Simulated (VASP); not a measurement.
A VASP calculation is set up with these files.

KPOINTS:
```
Automatic mesh
0
Gamma
6 6 6
0 0 0
```

### INCAR
```
SYSTEM = Ge
PREC = Accurate
ENCUT = 400
EDIFF = 1E-6
NELM = 100
ALGO = Normal
LREAL = .FALSE.
LASPH = .TRUE.
ISMEAR = 0
SIGMA = 0.05
GGA = PE
LMAXMIX = 4
LWAVE = .FALSE.
LCHARG = .FALSE.
ISIF = 2
LSORBIT = .TRUE.
MAGMOM = 0 0 0 0 0 0
GGA_COMPAT = .FALSE.
```

### POSCAR
```
Ge
1
    0.0000000000     2.8855800000     2.8855800000
    2.8855800000     0.0000000000     2.8855800000
    2.8855800000     2.8855800000     0.0000000000
Ge
2
Direct
  0.0000000000   0.0000000000   0.0000000000
  0.2500000000   0.2500000000   0.2500000000
```

POTCAR, in this order: Ge_d (PBE.64 set). Program: vasp_std.

Output

**standard output**
```
 POSCAR found type information on POSCAR Ge
 POSCAR found :  1 types and       2 ions
 Reading from existing POTCAR

 -----------------------------------------------------------------------------
|                                                                             |
|     EEEEEEE  RRRRRR   RRRRRR   OOOOOOO  RRRRRR      ###     ###     ###     |
|     E        R     R  R     R  O     O  R     R     ###     ###     ###     |
|     E        R     R  R     R  O     O  R     R     ###     ###     ###     |
|     EEEEE    RRRRRR   RRRRRR   O     O  RRRRRR       #       #       #      |
|     E        R   R    R   R    O     O  R   R                               |
|     E        R    R   R    R   O     O  R    R      ###     ###     ###     |
|     EEEEEEE  R     R  R     R  OOOOOOO  R     R     ###     ###     ###     |
|                                                                             |
|     ERROR: Noncollinear calculations require that VASP is compiled          |
|     without the flag -DNGXhalf and-DNGZhalf.                                |
|     You probably tried to run a noncollinear calculation                    |
|     (LNONCOLLINEAR=T) with the executable vasp_std. Use vasp_ncl            |
|     instead!                                                                |
|                                                                             |
|       ---->  I REFUSE TO CONTINUE WITH THIS SICK JOB ... BYE!!! <----       |
|                                                                             |
 -----------------------------------------------------------------------------
```

Problem. From input and log, find the fault in this run and mend it.

Solution. The cause: LSORBIT needs the non-collinear program vasp_ncl. VASP stops with an error: ERROR: Noncollinear calculations require that VASP is compiled without the flag -DNGXhalf and-DNGZhalf. You probably tried to run a noncollinear calculation (LNONCOLLINEAR=T) with the executable vasp_std. Use vasp_ncl instead! ----> I REFUSE TO CONTINUE WITH THIS SICK JOB ... BYE!!! <---- To mend it, run vasp_ncl.

The mended run (PBE GGA with spin-orbit coupling, plane waves, VASP's PBE PAW potentials (set 64)) converges, and its OSZICAR ends with
```
   1 F= -.90122869E+01 E0= -.90120779E+01  d E =-.418053E-03  mag=     0.0000    -0.0000     0.0000
```

The compound is Ge in the diamond structure. The cell was not relaxed at this level.
